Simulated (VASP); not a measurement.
Computed with PBE0 hybrid, VASP's PBE PAW potentials (set 64) (plane waves; VASP).

The input files of a VASP run:

INCAR:
```
SYSTEM=Be2C
PREC=Accurate; ENCUT=520; LREAL=.FALSE.
LASPH=.TRUE.; ISYM=3
EDIFF=1E-6; NELM=60; ALGO=Normal
ISMEAR=0; SIGMA=0.05
GGA=PE; LHFCALC=.TRUE.; AEXX=0.25
HFRCUT=-1; PRECFOCK=Fast
ISIF=2
LWAVE=.FALSE.; LCHARG=.FALSE.
```

KPOINTS:
```
Automatic mesh
0
Gamma
6 6 6
0 0 0
```

POSCAR:
```
Be2C
1
    0.0000000000     2.1645254480     2.1645254480
    2.1645254480     0.0000000000     2.1645254480
    2.1645254480     2.1645254480     0.0000000000
Be C
2 1
Direct
  0.2500000000   0.2500000000   0.2500000000
  0.7500000000   0.7500000000   0.7500000000
  0.0000000000   0.0000000000   0.0000000000
```

### KPOINTS_OPT
```
named points and PBE's band edges
8
Reciprocal
  0.000000   0.000000   0.000000 1 ! GAMMA
  0.500000   0.000000   0.500000 1 ! X
  0.500000   0.500000   0.500000 1 ! L
  0.500000   0.250000   0.750000 1 ! W
  0.375000   0.375000   0.750000 1 ! K
  0.625000   0.250000   0.625000 1 ! U
  0.035710   0.000000   0.035710 1 ! near an edge
  0.464290   0.000000   0.464290 1 ! near an edge
```

POTCAR, in this order: Be C (PBE.64 set). Program: vasp_std. Read from the step before: WAVECAR.

Output

OSZICAR:
```
       N       E                     dE             d eps       ncg     rms          rms(c)
DAV:   1    -0.197305042804E+02   -0.19731E+02   -0.26075E-01   280   0.581E+00    0.450E-01
DAV:   2    -0.197323189630E+02   -0.18147E-02   -0.27386E-03   368   0.511E-01    0.318E-01
DAV:   3    -0.197319747213E+02    0.34424E-03   -0.88739E-05   376   0.937E-02    0.186E-01
DAV:   4    -0.197318502326E+02    0.12449E-03   -0.48469E-05   352   0.637E-02    0.107E-01
DAV:   5    -0.197318103600E+02    0.39873E-04   -0.15278E-05   368   0.386E-02    0.603E-02
DAV:   6    -0.197317971388E+02    0.13221E-04   -0.40485E-06   288   0.224E-02    0.339E-02
DAV:   7    -0.197317928328E+02    0.43060E-05   -0.12903E-06   168   0.135E-02    0.190E-02
DAV:   8    -0.197317915031E+02    0.13297E-05   -0.55855E-07   144   0.909E-03    0.105E-02
DAV:   9    -0.197317911313E+02    0.37177E-06   -0.17084E-07   128   0.545E-03
   1 F= -.19731791E+02 E0= -.19731791E+02  d E =-.536091E-13
       N       E                     dE             ncg
```

File OUTCAR:
```
------------------------ aborting loop because EDIFF is reached ----------------------------------------
  FORCE on cell =-STRESS in cart. coord.  units (eV):
  Direction    XX          YY          ZZ          XY          YZ          ZX
  --------------------------------------------------------------------------------------
  Total       -0.3862796     -0.3862796     -0.3862796     -0.0000000      0.0000000     -0.0000000
  in kB      -30.5136614    -30.5136614    -30.5136614     -0.0000000      0.0000000     -0.0000000
  external PRESSURE =     -30.5136614 kB  Pullay stress =       0.0000000 kB
  volume of cell :       20.28
      direct lattice vectors                 reciprocal lattice vectors
     0.000000000  2.164525448  2.164525448    -0.230997515  0.230997515  0.230997515
     2.164525448  0.000000000  2.164525448     0.230997515 -0.230997515  0.230997515
     2.164525448  2.164525448  0.000000000     0.230997515  0.230997515 -0.230997515
  FREE ENERGIE OF THE ION-ELECTRON SYSTEM (eV)
  ---------------------------------------------------
  free  energy   TOTEN  =       -19.7317911313 eV

  energy  without entropy=      -19.7317911313  energy(sigma->0) =      -19.73179113

  exchange ACFDT corr.  =         0.00000000  see jH, gK, PRB 81, 115126
```
(Selected blocks of OUTCAR.)

OUTCAR:
```
 val. band max:        6.9093979896   @ k =   0.0000   0.0000   0.0000

 cond. band min:       9.5013288390   @ k =   0.5000   0.5000   0.0000


 Fermi energy:         7.1476837284

 k-point     1 :       0.0000    0.0000    0.0000
  band No.  band energies     occupation
      1      -9.8775      2.00000
      2       6.9094      2.00000
      3       6.9094      2.00000
      4       6.9094      2.00000
      5      12.7169      0.00000
      6      12.7169      0.00000
      7      12.7169      0.00000
      8      15.6316      0.00000

 k-point     2 :       0.1667    0.0000    0.0000
  band No.  band energies     occupation
      1      -9.3922      2.00000
      2       3.7494      2.00000
      3       6.1561      2.00000
      4       6.1561      2.00000
      5      13.7708      0.00000
      6      13.7708      0.00000
      7      14.3361      0.00000
      8      16.7260      0.00000

 k-point     3 :       0.3333    0.0000    0.0000
  band No.  band energies     occupation
      1      -8.0169      2.00000
      2      -0.4981      2.00000
      3       5.2072      2.00000
      4       5.2072      2.00000
      5      14.0489      0.00000
      6      14.0489      0.00000
      7      15.4290      0.00000
      8      18.3177      0.00000

 k-point     4 :       0.5000    0.0000    0.0000
  band No.  band energies     occupation
      1      -6.7240      2.00000
      2      -2.8107      2.00000
      3       4.8645      2.00000
      4       4.8645      2.00000
      5      13.6361      0.00000
      6      13.6361      0.00000
      7      15.8645      0.00000
      8      18.8524      0.00000

 k-point     5 :       0.1667    0.1667    0.0000
  band No.  band energies     occupation
      1      -9.2349      2.00000
      2       4.7733      2.00000
      3       4.7733      2.00000
      4       5.0372      2.00000
      5      13.1286      0.00000
      6      14.8617      0.00000
      7      15.4552      0.00000
...
```

The compound is Be2C in the antifluorite structure. It was relaxed first.
